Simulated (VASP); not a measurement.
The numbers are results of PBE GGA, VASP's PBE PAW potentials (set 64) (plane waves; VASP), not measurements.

Input for VASP

POSCAR:
```
HfCo
1
    3.1556336915    -0.0000000000     0.0000000000
   -0.0000000000     3.1556336915    -0.0000000000
    0.0000000000    -0.0000000000     3.1556336915
Hf Co
1 1
Direct
  0.0000000000   0.0000000000   0.0000000000
  0.5000000000   0.5000000000   0.5000000000
```

### INCAR
```
SYSTEM=HfCo
PREC=Accurate; ENCUT=400; LREAL=.FALSE.
LASPH=.TRUE.
EDIFF=1E-7; NELM=100; ALGO=Normal
LMAXMIX=6
ISMEAR=-5
GGA=PE; GGA_COMPAT=.FALSE.
ISPIN=2
LWAVE=.FALSE.; LCHARG=.TRUE.; LORBIT=10
```

**KPOINTS**
```
Automatic mesh
0
Gamma
13 13 13
```

POTCAR, in this order: Hf_pv Co (PBE.64 set). Program: vasp_std. The INCAR's line for the spin-polarised start is left out here.

The resulting files:

OSZICAR:
```
       N       E                     dE             d eps       ncg     rms          rms(c)
DAV:   1     0.699792503724E+02    0.69979E+02   -0.81556E+03  4384   0.127E+03
DAV:   2    -0.153698327558E+02   -0.85349E+02   -0.82284E+02  4638   0.294E+02
DAV:   3    -0.191757539237E+02   -0.38059E+01   -0.37069E+01  5449   0.571E+01
DAV:   4    -0.192849294431E+02   -0.10918E+00   -0.10880E+00  5483   0.965E+00
DAV:   5    -0.192882476978E+02   -0.33183E-02   -0.33157E-02  6015   0.145E+00    0.675E+01
DAV:   6    -0.248687814010E+02   -0.55805E+01   -0.45506E+01  5382   0.110E+02    0.234E+01
DAV:   7    -0.219505609748E+02    0.29182E+01   -0.58416E+01  6291   0.117E+02    0.513E+01
DAV:   8    -0.182362498431E+02    0.37143E+01   -0.27932E+01  5855   0.675E+01    0.799E+00
DAV:   9    -0.178630974624E+02    0.37315E+00   -0.96910E-01  5994   0.139E+01    0.511E+00
DAV:  10    -0.178141881042E+02    0.48909E-01   -0.84362E-02  5698   0.205E+00    0.427E+00
DAV:  11    -0.177455984448E+02    0.68590E-01   -0.12836E-01  6654   0.269E+00    0.210E+00
DAV:  12    -0.177724344512E+02   -0.26836E-01   -0.16662E-01  6778   0.364E+00    0.231E+00
DAV:  13    -0.177701975699E+02    0.22369E-02   -0.31740E-02  6248   0.209E+00    0.238E+00
DAV:  14    -0.177792682960E+02   -0.90707E-02   -0.17159E-02  6567   0.176E+00    0.228E+00
DAV:  15    -0.177612557350E+02    0.18013E-01   -0.35411E-02  6646   0.239E+00    0.722E-01
DAV:  16    -0.177647221602E+02   -0.34664E-02   -0.26714E-02  6663   0.211E+00    0.971E-01
DAV:  17    -0.177625538482E+02    0.21683E-02   -0.80114E-03  5938   0.958E-01    0.236E-01
DAV:  18    -0.177628547241E+02   -0.30088E-03   -0.65558E-04  5696   0.224E-01    0.286E-01
DAV:  19    -0.177626838850E+02    0.17084E-03   -0.30678E-04  6652   0.232E-01    0.689E-02
DAV:  20    -0.177628008578E+02   -0.11697E-03   -0.10484E-04  6384   0.107E-01    0.402E-02
DAV:  21    -0.177628742282E+02   -0.73370E-04   -0.28502E-05  6558   0.737E-02    0.227E-02
DAV:  22    -0.177628771301E+02   -0.29018E-05   -0.17961E-06  4651   0.110E-02    0.184E-02
DAV:  23    -0.177628769817E+02    0.14835E-06   -0.11071E-07  2825   0.562E-03    0.155E-02
DAV:  24    -0.177628843846E+02   -0.74029E-05   -0.37021E-07  3579   0.918E-03    0.750E-03
DAV:  25    -0.177628882471E+02   -0.38625E-05   -0.12497E-07  2557   0.444E-03    0.247E-03
DAV:  26    -0.177628892011E+02   -0.95402E-06   -0.55343E-08  2419   0.198E-03    0.794E-04
DAV:  27    -0.177628893844E+02   -0.18327E-06   -0.74114E-09  2374   0.955E-04    0.707E-04
DAV:  28    -0.177628897883E+02   -0.40388E-06   -0.54708E-09  2364   0.600E-04    0.536E-04
DAV:  29    -0.177628901190E+02   -0.33071E-06   -0.21972E-09  2339   0.469E-04    0.112E-04
DAV:  30    -0.177628902906E+02   -0.17163E-06   -0.11306E-09  2339   0.238E-04    0.841E-05
DAV:  31    -0.177628903114E+02   -0.20777E-07   -0.31125E-10  2319   0.174E-04
   1 F= -.17762890E+02 E0= -.17762890E+02  d E =0.000000E+00  mag=     0.9037
```

OUTCAR:
```
------------------------ aborting loop because EDIFF is reached ----------------------------------------
  FORCE on cell =-STRESS in cart. coord.  units (eV):
  Direction    XX          YY          ZZ          XY          YZ          ZX
  --------------------------------------------------------------------------------------
  Total        0.1228339      0.1228339      0.1228339      0.0000000      0.0000000      0.0000000
  in kB        6.2628056      6.2628056      6.2628056      0.0000000      0.0000000      0.0000000
  external PRESSURE =       6.2628056 kB  Pullay stress =       0.0000000 kB
  volume of cell :       31.42
      direct lattice vectors                 reciprocal lattice vectors
     3.155633691  0.000000000  0.000000000     0.316893562  0.000000000  0.000000000
     0.000000000  3.155633691  0.000000000     0.000000000  0.316893562  0.000000000
     0.000000000  0.000000000  3.155633691     0.000000000  0.000000000  0.316893562
 POSITION                                       TOTAL-FORCE (eV/Angst)
 -----------------------------------------------------------------------------------
      0.00000      0.00000      0.00000         0.000000      0.000000      0.000000
      1.57782      1.57782      1.57782         0.000000      0.000000      0.000000
 -----------------------------------------------------------------------------------
    total drift:                                0.000000      0.000000     -0.000000
  FREE ENERGIE OF THE ION-ELECTRON SYSTEM (eV)
  ---------------------------------------------------
  free  energy   TOTEN  =       -17.7628903114 eV

  energy  without entropy=      -17.7628903114  energy(sigma->0) =      -17.76289031

 total charge

# of ion       s       p       d       tot
------------------------------------------
    1        0.399   6.508   1.552   8.459
    2        0.513   0.432   7.317   8.262
--------------------------------------------------
tot          0.913   6.940   8.869  16.721

 magnetization (x)

# of ion       s       p       d       tot
------------------------------------------
    1       -0.000  -0.029  -0.046  -0.075
    2        0.035   0.005   0.970   1.010
--------------------------------------------------
tot          0.035  -0.025   0.924   0.935
```
(Selected blocks of OUTCAR.)

The run has a spin-polarised start.

The structure comes from a computed database's HfCo entry (Pm-3m); how it stands against other phases isn't given here. It was relaxed first.
